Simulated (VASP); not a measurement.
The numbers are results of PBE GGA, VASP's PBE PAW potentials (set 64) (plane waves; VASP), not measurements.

Input for VASP

**POSCAR**
```
CdF2
1
    0.0000000000     2.7489000000     2.7489000000
    2.7489000000     0.0000000000     2.7489000000
    2.7489000000     2.7489000000     0.0000000000
Cd F
1 2
Direct
 -0.0127323657   0.0127323657   0.0309214595
  0.2500000000   0.2500000000   0.2500000000
  0.7500000000   0.7500000000   0.7500000000
```

File KPOINTS:
```
kpoints
0
gamma
5 5 5
0 0 0
```

### INCAR
```
# general
SYSTEM   =  CdF2
PREC     =  Accurate
ENCUT    =  520
LREAL    =  F
LASPH    =  T

# electronic loop
EDIFF    =  1E-6
NELM     =  100
ALGO     =  Normal
LMAXMIX  =  4

# smearing
ISMEAR   =  0
SIGMA    =  0.05

# functional
GGA      =  PE

# ions
IBRION   =  2
NSW      =  40
ISIF     =  3
EDIFFG   =  -0.01

# output
LWAVE    =  F
LCHARG   =  F
```

POTCAR, in this order: Cd F (PBE.64 set). Program: vasp_std.

Output of the run:

OSZICAR:
```
       N       E                     dE             d eps       ncg     rms          rms(c)
DAV:   1     0.204785255791E+03    0.20479E+03   -0.15815E+04  1334   0.155E+03
DAV:   2    -0.333792564330E+01   -0.20812E+03   -0.20256E+03  1458   0.385E+02
DAV:   3    -0.126234668285E+02   -0.92855E+01   -0.92648E+01  1453   0.912E+01
DAV:   4    -0.126716033207E+02   -0.48136E-01   -0.48128E-01  1516   0.662E+00
DAV:   5    -0.126717819012E+02   -0.17858E-03   -0.17858E-03  1454   0.360E-01    0.987E+00
DAV:   6    -0.108444017417E+02    0.18274E+01   -0.54880E+00  1716   0.471E+01    0.706E+00
DAV:   7    -0.108906715519E+02   -0.46270E-01   -0.96557E-01  1332   0.104E+01    0.407E+00
DAV:   8    -0.108813955737E+02    0.92760E-02   -0.19574E-01  1418   0.435E+00    0.800E-01
DAV:   9    -0.108700423264E+02    0.11353E-01   -0.50986E-02  1547   0.270E+00    0.102E-01
DAV:  10    -0.108706237528E+02   -0.58143E-03   -0.35902E-03  1342   0.773E-01    0.128E-01
DAV:  11    -0.108707261162E+02   -0.10236E-03   -0.22553E-04  1565   0.183E-01    0.513E-02
DAV:  12    -0.108707575170E+02   -0.31401E-04   -0.10315E-04  1333   0.924E-02    0.184E-02
DAV:  13    -0.108707594751E+02   -0.19580E-05   -0.58259E-06  1593   0.212E-02    0.560E-03
DAV:  14    -0.108707595233E+02   -0.48258E-07   -0.10046E-06  1021   0.141E-02
   1 F= -.10870760E+02 E0= -.10870760E+02  d E =-.108708E+02
       N       E                     dE             d eps       ncg     rms          rms(c)
DAV:   1    -0.108910544594E+02   -0.20295E-01   -0.10651E+01  1326   0.280E+01    0.945E-01
DAV:   2    -0.108906426359E+02    0.41182E-03   -0.14317E-01  1426   0.372E+00    0.330E-01
DAV:   3    -0.108896188918E+02    0.10237E-02   -0.18235E-03  1550   0.686E-01    0.260E-01
DAV:   4    -0.108893265818E+02    0.29231E-03   -0.53627E-04  1454   0.324E-01    0.106E-01
DAV:   5    -0.108893194332E+02    0.71486E-05   -0.12021E-04  1441   0.140E-01    0.170E-02
DAV:   6    -0.108893194066E+02    0.26605E-07   -0.51743E-06  1454   0.391E-02
   2 F= -.10889319E+02 E0= -.10889319E+02  d E =-.185599E-01
       N       E                     dE             d eps       ncg     rms          rms(c)
DAV:   1    -0.109040488885E+02   -0.14729E-01   -0.28320E+01  1326   0.457E+01    0.156E+00
DAV:   2    -0.109031054973E+02    0.94339E-03   -0.37306E-01  1437   0.622E+00    0.505E-01
DAV:   3    -0.109004684191E+02    0.26371E-02   -0.48420E-03  1523   0.104E+00    0.393E-01
DAV:   4    -0.108997087420E+02    0.75968E-03   -0.13765E-03  1457   0.532E-01    0.155E-01
DAV:   5    -0.108997038360E+02    0.49059E-05   -0.33680E-04  1380   0.241E-01    0.345E-02
DAV:   6    -0.108997027700E+02    0.10661E-05   -0.10985E-05  1496   0.544E-02    0.160E-02
DAV:   7    -0.108997037076E+02   -0.93765E-06   -0.41196E-06  1419   0.281E-02
   3 F= -.10899704E+02 E0= -.10899704E+02  d E =-.289442E-01
       N       E                     dE             d eps       ncg     rms          rms(c)
DAV:   1    -0.110836757609E+02   -0.18397E+00   -0.10462E+01  1328   0.315E+01    0.334E+00
DAV:   2    -0.109180173528E+02    0.16566E+00   -0.76165E-01  1355   0.789E+00    0.715E-01
DAV:   3    -0.109066681131E+02    0.11349E-01   -0.28555E-02  1346   0.334E+00    0.689E-01
DAV:   4    -0.109050743148E+02    0.15938E-02   -0.46085E-03  1460   0.841E-01    0.476E-01
DAV:   5    -0.109047576501E+02    0.31666E-03   -0.10092E-03  1371   0.397E-01    0.716E-02
DAV:   6    -0.109047114622E+02    0.46188E-04   -0.23037E-04  1636   0.277E-01    0.114E-02
DAV:   7    -0.109047166046E+02   -0.51424E-05   -0.17165E-05  1362   0.403E-02    0.826E-03
DAV:   8    -0.109047172538E+02   -0.64921E-06   -0.28033E-06  1327   0.288E-02
   4 F= -.10904717E+02 E0= -.10904717E+02  d E =-.501355E-02
       N       E                     dE             d eps       ncg     rms          rms(c)
DAV:   1    -0.109158791019E+02   -0.11162E-01   -0.63481E-01  1328   0.789E+00    0.825E-01
DAV:   2    -0.109061404987E+02    0.97386E-02   -0.43451E-02  1346   0.195E+00    0.182E-01
DAV:   3    -0.109054595748E+02    0.68092E-03   -0.16742E-03  1349   0.757E-01    0.186E-01
DAV:   4    -0.109053546984E+02    0.10488E-03   -0.23829E-04  1487   0.194E-01    0.126E-01
DAV:   5    -0.109053231450E+02    0.31553E-04   -0.47873E-05  1365   0.809E-02    0.125E-02
DAV:   6    -0.109053211873E+02    0.19578E-05   -0.85061E-06  1520   0.535E-02    0.269E-03
DAV:   7    -0.109053210799E+02    0.10732E-06   -0.72917E-07   878   0.886E-03
   5 F= -.10905321E+02 E0= -.10905321E+02  d E =-.561737E-02
       N       E                     dE             d eps       ncg     rms          rms(c)
DAV:   1    -0.109066079781E+02   -0.12868E-02   -0.28661E-01  1326   0.507E+00    0.243E-01
DAV:   2    -0.109063175989E+02    0.29038E-03   -0.53331E-03  1403   0.714E-01    0.129E-01
DAV:   3    -0.109059409316E+02    0.37667E-03   -0.37739E-04  1550   0.245E-01    0.313E-02
DAV:   4    -0.109059327755E+02    0.81562E-05   -0.81787E-05  1437   0.946E-02    0.181E-02
DAV:   5    -0.109059329439E+02   -0.16842E-06   -0.31779E-06  1372   0.183E-02
   6 F= -.10905933E+02 E0= -.10905933E+02  d E =-.611864E-03
       N       E                     dE             d eps       ncg     rms          rms(c)
DAV:   1    -0.109089194187E+02   -0.29866E-02   -0.11685E+00  1326   0.102E+01    0.489E-01
DAV:   2    -0.109077435353E+02    0.11759E-02   -0.21792E-02  1381   0.144E+00    0.261E-01
DAV:   3    -0.109062091538E+02    0.15344E-02   -0.15399E-03  1536   0.490E-01    0.622E-02
DAV:   4    -0.109061777669E+02    0.31387E-04   -0.32856E-04  1451   0.189E-01    0.366E-02
DAV:   5    -0.109061786519E+02   -0.88505E-06   -0.15147E-05  1407   0.406E-02    0.115E-02
DAV:   6    -0.109061787240E+02   -0.72031E-07   -0.11535E-06   810   0.138E-02
   7 F= -.10906179E+02 E0= -.10906179E+02  d E =-.857644E-03
       N       E                     dE             d eps       ncg     rms          rms(c)
DAV:   1    -0.109065201294E+02   -0.34148E-03   -0.11789E-01  1326   0.325E+00    0.155E-01
DAV:   2    -0.109064019342E+02    0.11820E-03   -0.21848E-03  1388   0.456E-01    0.827E-02
DAV:   3    -0.109062482200E+02    0.15371E-03   -0.15350E-04  1550   0.156E-01    0.204E-02
DAV:   4    -0.109062447033E+02    0.35166E-05   -0.33473E-05  1444   0.614E-02    0.116E-02
DAV:   5    -0.109062447840E+02   -0.80619E-07   -0.11512E-06   767   0.113E-02
   8 F= -.10906245E+02 E0= -.10906245E+02  d E =-.923704E-03
```

**OUTCAR**
```
------------------------ aborting loop because EDIFF is reached ----------------------------------------
  FORCE on cell =-STRESS in cart. coord.  units (eV):
  Direction    XX          YY          ZZ          XY          YZ          ZX
  --------------------------------------------------------------------------------------
  Total       -0.0205102      0.0093332      0.0123110     -0.0147698      0.0000000      0.0000000
  in kB       -0.7937286      0.3611863      0.4764266     -0.5715786      0.0000000      0.0000000
  external PRESSURE =       0.0146281 kB  Pullay stress =       0.0000000 kB
  volume of cell :       41.40
      direct lattice vectors                 reciprocal lattice vectors
     0.004397664  2.744881175  2.744673203    -0.182261451  0.182449255  0.182171050
     2.747671758  0.004355415  2.744673203     0.182261451 -0.182449255  0.182171050
     2.752069422  2.749236589  0.000000000     0.181683964  0.181866166 -0.182171050
 POSITION                                       TOTAL-FORCE (eV/Angst)
 -----------------------------------------------------------------------------------
      0.04332      2.76123      2.74467         0.006786      0.002480      0.000000
      1.41659      1.39150      1.37147        -0.003393     -0.001240     -0.000007
      4.16866      4.14074      4.11788        -0.003393     -0.001240      0.000007
 -----------------------------------------------------------------------------------
    total drift:                                0.000151      0.000089     -0.000001
  FREE ENERGIE OF THE ION-ELECTRON SYSTEM (eV)
  ---------------------------------------------------
  free  energy   TOTEN  =       -10.9062447840 eV

  energy  without entropy=      -10.9062447840  energy(sigma->0) =      -10.90624478

 reached required accuracy - stopping structural energy minimisation
```
(Selected blocks of OUTCAR.)

### CONTCAR
```
CdF2
   1.00000000000000
     0.0043976640061981    2.7448811746402679    2.7446732034785448
     2.7476717576759073    0.0043554148594048    2.7446732034785448
     2.7520694216821058    2.7492365894996729    0.0000000000000000
  Cd              F
     1     2
Direct
     0.9958878112084145    0.0041121887915855    0.0100444120230454
     0.2455313238414898    0.2541515007499077    0.2605971114427786
     0.7458484992500922    0.7544686761585101    0.7602799360341762
```

### OUTCAR
```
 val. band max:       -1.8002218795   @ k =   0.4000   0.2000  -0.4000

 cond. band min:       1.1440000243   @ k =   0.0000   0.0000   0.0000


 Fermi energy:        -1.5056253533

 k-point     1 :       0.0000    0.0000    0.0000
  band No.  band energies     occupation
      1     -22.2290      2.00000
      2     -21.2726      2.00000
      3      -7.1925      2.00000
      4      -7.1910      2.00000
      5      -7.1901      2.00000
      6      -6.2177      2.00000
      7      -6.2173      2.00000
      8      -2.5658      2.00000
      9      -2.5553      2.00000
     10      -2.5542      2.00000
     11      -2.2912      2.00000
     12      -2.2872      2.00000
     13      -2.2798      2.00000
     14       1.1440      0.00000
     15      10.6728      0.00000
     16      10.6987      0.00000
     17      10.7283      0.00000

 k-point     2 :       0.2000    0.0000    0.0000
  band No.  band energies     occupation
      1     -22.1224      2.00000
      2     -21.3658      2.00000
      3      -7.0745      2.00000
      4      -7.0731      2.00000
      5      -6.8448      2.00000
      6      -6.2406      2.00000
      7      -6.2401      2.00000
      8      -3.4561      2.00000
      9      -2.8306      2.00000
     10      -2.8279      2.00000
     11      -2.5880      2.00000
     12      -2.2242      2.00000
     13      -2.2211      2.00000
     14       2.4117      0.00000
     15       9.3016      0.00000
     16      11.1717      0.00000
     17      11.2052      0.00000

 k-point     3 :       0.0000    0.0000    0.2000
  band No.  band energies     occupation
      1     -22.1228      2.00000
      2     -21.3657      2.00000
      3      -7.0768      2.00000
      4      -7.0748      2.00000
      5      -6.8441      2.00000
      6      -6.2397      2.00000
      7      -6.2395      2.00000
      8      -3.4531      2.00000
      9      -2.8333      2.00000
     10      -2.8297      2.00000
     11      -2.5894      2.00000
...
```

The compound is CdF2 in the fluorite structure. In the starting cell atoms are displaced from their ideal sites. This run relaxes it. Symmetry was kept, so distortions that lower it aren't found.
